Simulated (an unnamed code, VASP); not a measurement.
# Two plane-wave programs on Ta4S8F

```
Ta S F
1.0
     6.68000    0.00000    0.00000
    -3.34000    5.78505    0.00000
     0.00000    0.00000   14.15000
Ta S F
4 8 1
Direct
  0.00534 0.99549 0.20309
  0.01432 0.49993 0.17620
  0.50080 0.98600 0.17589
  0.50035 0.50038 0.17593
  0.37971 0.18241 0.28613
  0.32419 0.15493 0.07458
  0.33818 0.66230 0.28962
  0.33834 0.66224 0.06088
  0.81807 0.18217 0.28637
  0.84700 0.15468 0.07481
  0.81790 0.62151 0.28636
  0.84653 0.67729 0.07479
  0.00623 0.99601 0.35620
```

Alike in both runs: functional PBE; dispersion D3(BJ); k mesh 2 × 2 × 1; occupations fermi-dirac, width 0.15 eV; no spin polarisation.

The unnamed code relaxed the structure, and its values are those at the end. VASP's run is a single point on that final structure, the one shown.

|  | VASP | unnamed code |
| --- | --- | --- |
| version | VASP 6.6.1 | unnamed code |
| potentials or method | VASP PAW PBE potentials, release 64 (Ta_pv, S, F) | scalar-relativistic, plane waves, PAW |
| plane-wave cutoff (eV) | 520 | 420 |
| valence electrons in the cell | 99 | 107 |

The unnamed code gave:

| Property | Result |
| --- | --- |
| rms of the force components (eV/Å) | 0.020 |
| dispersion energy (meV/atom) | -273.5 |

Question: Which values does VASP return?

Answer: rms of the force components (eV/Å): 0.026; dispersion energy (meV/atom): -273.5.

The functional is the same, so the differences come from potentials, cutoffs and numerics. The two sets of potentials don't hold the same shells in valence.

Caveats: the k mesh is coarse (spacing up to 0.54 Å⁻¹), so the values aren't converged; an odd number of electrons without spin polarisation forces a metal; a magnetic or distorted state may lie lower. Spin-orbit coupling is left out, which matters for the levels of Ta.

How long it took:

- unnamed code: 74 s of wall time on 1 thread (processor not recorded), started by `dft run input.yaml --threads 1 --pin off --max-ram 3072MiB --backend cpu --events-out ev --progress --plain --runs-dir out`.

Each time is that of a single run on a shared host, so it is rough. The unnamed code's time covers its whole relaxation, of 9 steps. The unnamed code was a development build. These times show the scale of the cost.
